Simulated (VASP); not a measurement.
OSZICAR of a VASP run on AgSb (rocksalt structure with the Ag atom moved by 0.075 Å, which lowers the space group to I4mm; a single point, not relaxed):

File OSZICAR:
```
       N       E                     dE             d eps       ncg     rms          rms(c)
DAV:   1     0.306260317858E+02    0.30626E+02   -0.68218E+03  2448   0.111E+03
DAV:   2    -0.490452175329E+02   -0.79671E+02   -0.74567E+02  2708   0.223E+02
DAV:   3    -0.508904659474E+02   -0.18452E+01   -0.18271E+01  2852   0.373E+01
DAV:   4    -0.509015593143E+02   -0.11093E-01   -0.11091E-01  2760   0.321E+00
DAV:   5    -0.509017027410E+02   -0.14343E-03   -0.14343E-03  2944   0.388E-01    0.617E+00
DAV:   6    -0.466057192799E+02    0.42960E+01   -0.71024E+00  2604   0.362E+01    0.633E+00
DAV:   7    -0.466177648827E+02   -0.12046E-01   -0.45748E-01  2536   0.907E+00    0.315E+00
DAV:   8    -0.465904394671E+02    0.27325E-01   -0.19122E-01  2544   0.462E+00    0.637E-01
DAV:   9    -0.465892583224E+02    0.11811E-02   -0.13542E-01  2568   0.340E+00    0.127E-01
DAV:  10    -0.466243336977E+02   -0.35075E-01   -0.19641E-02  2552   0.122E+00    0.106E-01
DAV:  11    -0.466241880486E+02    0.14565E-03   -0.63212E-03  2740   0.854E-01    0.607E-02
DAV:  12    -0.466254401569E+02   -0.12521E-02   -0.15451E-03  2564   0.428E-01    0.270E-02
DAV:  13    -0.466254854972E+02   -0.45340E-04   -0.76739E-05  2744   0.971E-02    0.103E-02
DAV:  14    -0.466254870163E+02   -0.15190E-05   -0.28253E-05  2616   0.622E-02    0.487E-03
DAV:  15    -0.466254961042E+02   -0.90879E-05   -0.59141E-06  2680   0.315E-02    0.318E-03
DAV:  16    -0.466254963250E+02   -0.22078E-06   -0.51095E-07  2860   0.737E-03    0.163E-03
DAV:  17    -0.466254964460E+02   -0.12106E-06   -0.13079E-07  1900   0.419E-03    0.840E-04
DAV:  18    -0.466254964803E+02   -0.34249E-07   -0.54595E-08  1504   0.273E-03
   1 F= -.46625496E+02 E0= -.46624796E+02  d E =-.210284E-02
```

Q: Which electronic solver shows in the log?

A: It is blocked Davidson (ALGO = Normal, or the opening steps of other solvers). The INCAR had ALGO = Normal.

Q: Can the final energy be trusted as converged?

A: The calculation finished and met its thresholds. It stopped with EDIFF = 1E-7, NELM = 100 (r2SCAN meta-GGA, plane waves, VASP's PBE PAW potentials (set 64)).

The structure was generated: AgSb was put into the rocksalt type (Fm-3m), which need not be its known phase. The Ag atom was moved off its site on purpose, so the energy is converged electronically but isn't that of a relaxed structure.
